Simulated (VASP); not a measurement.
Level of theory: RPBE GGA, VASP's PBE PAW potentials (set 64) (plane waves; VASP).

VASP ran on this input.

### INCAR
```
SYSTEM = TiB2
PREC = Accurate
ENCUT = 520
EDIFF = 1E-7
NELM = 100
ALGO = Normal
LREAL = .FALSE.
LASPH = .TRUE.
ISMEAR = 0
SIGMA = 0.05
GGA = RP
LMAXMIX = 4
LWAVE = .FALSE.
LCHARG = .FALSE.
LORBIT = 11
ICHARG = 11
```

**KPOINTS**
```
k-points along high-symmetry lines
10
Line-mode
Reciprocal
  0.000000   0.000000   0.000000 ! GAMMA
 -0.000000   0.500000   0.000000 ! M

 -0.000000   0.500000   0.000000 ! M
 -0.333333   0.666667   0.000000 ! K

 -0.333333   0.666667   0.000000 ! K
  0.000000   0.000000   0.000000 ! GAMMA

  0.000000   0.000000   0.000000 ! GAMMA
  0.000000   0.000000   0.500000 ! A

  0.000000   0.000000   0.500000 ! A
 -0.000000   0.500000   0.500000 ! L

 -0.000000   0.500000   0.500000 ! L
 -0.333333   0.666667   0.500000 ! H

 -0.333333   0.666667   0.500000 ! H
  0.000000   0.000000   0.500000 ! A

 -0.000000   0.500000   0.500000 ! L
 -0.000000   0.500000   0.000000 ! M

 -0.333333   0.666667   0.500000 ! H
 -0.333333   0.666667   0.000000 ! K
```

POSCAR:
```
TiB2
1
    1.5241526644    -2.6399098804     0.0000000000
    1.5241526644     2.6399098804    -0.0000000000
   -0.0000000000     0.0000000000     3.2512446658
Ti B
1 2
Direct
  0.0000000000   0.0000000000   0.0000000000
  0.3333330000   0.6666670000   0.5000000000
  0.6666670000   0.3333330000   0.5000000000
```

POTCAR, in this order: Ti_sv B (PBE.64 set). Program: vasp_std. Read from the step before: CHGCAR.

What VASP printed:

### OSZICAR
```
       N       E                     dE             d eps       ncg     rms          rms(c)
DAV:   1     0.126626555127E+03    0.12663E+03   -0.96055E+03  2340   0.160E+03
DAV:   2    -0.131399483874E+02   -0.13977E+03   -0.13632E+03  2405   0.388E+02
DAV:   3    -0.221554496547E+02   -0.90155E+01   -0.87523E+01  3514   0.910E+01
DAV:   4    -0.223878696391E+02   -0.23242E+00   -0.23210E+00  2668   0.133E+01
DAV:   5    -0.223963084230E+02   -0.84388E-02   -0.84384E-02  3425   0.221E+00
DAV:   6    -0.223964577987E+02   -0.14938E-03   -0.14938E-03  2721   0.221E-01
DAV:   7    -0.223964603625E+02   -0.25638E-05   -0.25634E-05  3497   0.281E-02
DAV:   8    -0.223964603962E+02   -0.33659E-07   -0.33774E-07  2276   0.271E-03
   1 F= -.22396460E+02 E0= -.22395957E+02  d E =-.100772E-02
```

File OUTCAR:
```
 val. band max:        9.8261353319   @ k =   0.0000   0.1111   0.5000

 cond. band min:       9.8825066033   @ k =  -0.1481   0.5741   0.0000



 k-point     1 :       0.0000    0.0000    0.0000
  band No.  band energies     occupation
      1     -47.2412      2.00000
      2     -23.5204      2.00000
      3     -23.2155      2.00000
      4     -23.2155      2.00000
      5      -3.5713      2.00000
      6       7.3474      2.00000
      7       7.3475      2.00000
      8       7.5552      2.00000
      9       7.8329      2.00000
     10      11.7414      0.00000
     11      11.7414      0.00000
     12      13.4741      0.00000
     13      13.4741      0.00000

 k-point     2 :       0.0000    0.0556    0.0000
  band No.  band energies     occupation
      1     -47.2397      2.00000
      2     -23.5185      2.00000
      3     -23.2271      2.00000
      4     -23.2181      2.00000
      5      -3.5125      2.00000
      6       7.1701      2.00000
      7       7.3358      2.00000
      8       7.5094      2.00000
      9       7.8630      2.00000
     10      11.7240      0.00000
     11      11.8424      0.00000
     12      13.2159      0.00000
     13      13.2537      0.00000

 k-point     3 :       0.0000    0.1111    0.0000
  band No.  band energies     occupation
      1     -47.2354      2.00000
      2     -23.5130      2.00000
      3     -23.2604      2.00000
      4     -23.2257      2.00000
      5      -3.3374      2.00000
      6       6.6759      2.00000
      7       7.2975      2.00000
      8       7.3896      2.00000
      9       7.9477      2.00000
     10      11.6742      0.00000
     11      12.1193      0.00000
     12      12.7091      0.00000
     13      12.8630      0.00000

 k-point     4 :       0.0000    0.1667    0.0000
  band No.  band energies     occupation
      1     -47.2289      2.00000
      2     -23.5045      2.00000
      3     -23.3110      2.00000
      4     -23.2373      2.00000
...
```

The density is held fixed in this step, so its total energy and stress have no physical meaning.

The compound is TiB2 in the AlB2 type structure. It is a metal: the small gap between the printed valence and conduction band edges is no real band gap, since they are taken only from the sampled points on these lines. It was relaxed first.
